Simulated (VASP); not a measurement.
Output of a VASP run:

**OSZICAR**
```
       N       E                     dE             d eps       ncg     rms          rms(c)
DAV:   1     0.983582226696E+03    0.98358E+03   -0.36013E+04  2184   0.250E+03
DAV:   2     0.145493004932E+03   -0.83809E+03   -0.77359E+03  2008   0.559E+02
DAV:   3    -0.672983516947E+02   -0.21279E+03   -0.20599E+03  2552   0.232E+02
DAV:   4    -0.114763910191E+03   -0.47466E+02   -0.45801E+02  3376   0.950E+01
DAV:   5    -0.118721632820E+03   -0.39577E+01   -0.39027E+01  3216   0.253E+01    0.641E+01
DAV:   6    -0.100977876235E+03    0.17744E+02   -0.12641E+02  2432   0.528E+01    0.171E+01
DAV:   7    -0.101333408595E+03   -0.35553E+00   -0.19805E+01  3008   0.364E+01    0.124E+01
DAV:   8    -0.101314876433E+03    0.18532E-01   -0.17897E+00  3008   0.930E+00    0.123E+00
DAV:   9    -0.101287693791E+03    0.27183E-01   -0.24910E-01  3392   0.339E+00    0.488E-01
DAV:  10    -0.101287763839E+03   -0.70049E-04   -0.38126E-02  3112   0.114E+00    0.175E-01
DAV:  11    -0.101287958972E+03   -0.19513E-03   -0.38351E-03  3424   0.399E-01    0.131E-01
DAV:  12    -0.101287966336E+03   -0.73638E-05   -0.56096E-04  3208   0.153E-01    0.209E-02
DAV:  13    -0.101287954018E+03    0.12317E-04   -0.85167E-05  3264   0.727E-02    0.116E-02
DAV:  14    -0.101287954893E+03   -0.87470E-06   -0.23857E-05  3104   0.272E-02    0.661E-03
DAV:  15    -0.101287954305E+03    0.58829E-06   -0.14000E-06  1400   0.141E-02
   1 F= -.10128795E+03 E0= -.10128795E+03  d E =-.101288E+03
       N       E                     dE             d eps       ncg     rms          rms(c)
DAV:   1    -0.101287896978E+03    0.57915E-04   -0.37906E-02  2408   0.133E+00    0.257E-01
DAV:   2    -0.101288018535E+03   -0.12156E-03   -0.29429E-03  2872   0.410E-01    0.823E-02
DAV:   3    -0.101287981911E+03    0.36624E-04   -0.33939E-04  3216   0.137E-01    0.404E-02
DAV:   4    -0.101287971548E+03    0.10363E-04   -0.42795E-05  3168   0.495E-02    0.815E-03
DAV:   5    -0.101287970650E+03    0.89828E-06   -0.36891E-06  1752   0.168E-02
   2 F= -.10128797E+03 E0= -.10128797E+03  d E =-.163454E-04
```

File OUTCAR:
```
------------------------ aborting loop because EDIFF is reached ----------------------------------------
  FORCE on cell =-STRESS in cart. coord.  units (eV):
  Direction    XX          YY          ZZ          XY          YZ          ZX
  --------------------------------------------------------------------------------------
  Total       -0.1672959     -0.1672959     -0.1448372      0.0000000      0.0000000      0.0000000
  in kB       -2.1161576     -2.1161573     -1.8320728      0.0000000      0.0000001      0.0000000
  external PRESSURE =      -2.0214626 kB  Pullay stress =       0.0000000 kB
  volume of cell :      126.66
      direct lattice vectors                 reciprocal lattice vectors
     2.826296932  1.631762868  4.577430983     0.176909933  0.102139003  0.072821058
    -2.826296932  1.631762868  4.577430983    -0.176909933  0.102139003  0.072821058
    -0.000000000 -3.263526716  4.577430979     0.000000000 -0.204278007  0.072821036
  FREE ENERGIE OF THE ION-ELECTRON SYSTEM (eV)
  ---------------------------------------------------
  free  energy   TOTEN  =      -101.2879706501 eV

  energy  without entropy=     -101.2879706501  energy(sigma->0) =     -101.28797065

 reached required accuracy - stopping structural energy minimisation
```
(Selected blocks of OUTCAR.)

POSCAR:
```
LaWN3
1
    2.8253319464     1.6312057336     4.5777662749
   -2.8253319464     1.6312057336     4.5777662749
    0.0000000000    -3.2624124470     4.5777662701
La W N
2 2 6
Direct
  0.5368185663   0.5368185663   0.5368185663
  0.0368185663   0.0368185663   0.0368185663
  0.7858380067   0.7858380067   0.7858380067
  0.2858380067   0.2858380067   0.2858380067
  0.9996410512   0.1035794518   0.5558129241
  0.5558129241   0.9996410512   0.1035794518
  0.1035794518   0.5558129241   0.9996410512
  0.0558129241   0.6035794518   0.4996410512
  0.6035794518   0.4996410512   0.0558129241
  0.4996410512   0.0558129241   0.6035794518
```

Problem. Write an INCAR and KPOINTS that could have produced this output.

Solution. One answer among several that fit: the input of the run itself, PBEsol GGA, plane waves, VASP's PBE PAW potentials (set 64).

**INCAR**
```
ISMEAR  =  0   # Gaussian
LREAL  =  .FALSE.   # projection in real space or not
LWAVE  =  .FALSE.
ALGO  =  Normal
NELM  =  100
ISIF  =  3
PREC  =  Accurate
LMAXMIX  =  6
IBRION  =  2   # conjugate gradients
NSW  =  60
LCHARG  =  .FALSE.
GGA  =  PS   # PBEsol
EDIFFG  =  -0.02
LASPH  =  .TRUE.   # aspherical one-centre terms
SIGMA  =  0.05   # width (eV)
SYSTEM  =  LaWN3
EDIFF  =  1E-6   # SCF stop (eV)
ENCUT  =  520
```

KPOINTS:
```
Automatic mesh
0
G
  5 5 5
```

POTCAR, in this order: La W_sv N (PBE.64 set). Program: vasp_std.

The structure comes from a computed database's LaWN3 entry (R3c); how it stands against other phases isn't given here. This run relaxes it. Symmetry was kept, so distortions that lower it aren't found. The start is the result of an earlier pass.
